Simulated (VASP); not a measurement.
Here is the system:

```yaml
crystal:
  lattice:
    - [0.00000, 2.73227, 2.73227]
    - [2.73227, 0.00000, 2.73227]
    - [2.73227, 2.73227, 0.00000]
  atoms:
    - { symbol: Al, position: [0.00000, 0.00000, 0.00000] }
    - { symbol: P, position: [0.25000, 0.25000, 0.25000] }
```

The numbers are results of SCAN meta-GGA, VASP's PBE PAW potentials (set 64) (plane waves; VASP), not measurements. Settings: 400 eV cut-off, 15×15×15 Γ-centred mesh, Gaussian smearing of 0.010 eV, potentials Al P.

### Question
Give the direction-averaged independent-particle dielectric function (no local fields, no excitons; a broadening of 0.1 eV leaves a tail below the gap, and fine structure carries the noise of the k-mesh).

### Answer

```csv
ħω (eV),ε₁,ε₂
0.00,7.67,0.00
0.30,7.69,0.01
0.60,7.75,0.03
0.90,7.86,0.04
1.20,8.01,0.06
1.50,8.23,0.08
1.80,8.51,0.11
2.10,8.87,0.14
2.40,9.35,0.18
2.70,9.98,0.24
3.00,10.84,0.34
3.30,12.06,0.50
3.60,13.94,0.82
3.90,17.33,1.90
4.20,21.35,7.16
4.50,21.14,16.10
4.80,17.57,24.98
5.10,-1.09,24.93
5.40,-3.40,18.56
5.70,-3.05,11.35
6.10,-5.43,14.27
6.40,-4.07,9.53
6.70,-6.17,9.40
7.00,-5.51,6.52
7.30,-4.21,5.72
7.60,-5.17,4.71
7.90,-4.03,3.80
8.20,-3.32,3.46
8.50,-3.49,3.35
8.80,-3.10,3.13
9.10,-3.20,2.46
9.40,-2.87,2.03
9.70,-2.44,1.87
10.00,-2.38,1.71
10.30,-2.22,1.51
10.60,-2.02,1.42
10.90,-1.90,1.23
11.20,-1.83,1.00
11.50,-1.50,0.77
11.90,-1.39,0.73
```
ε₂ peaks at 4.9 eV (height 30.9), 6.0 eV (height 15.4); ε₁(0) averages 7.67, so the electronic refractive index below the gap tends to √7.67 = 2.77.

The structure comes from a measured AlP entry (F-43m) of the Crystallography Open Database, whose conditions weren't checked. It was relaxed first.
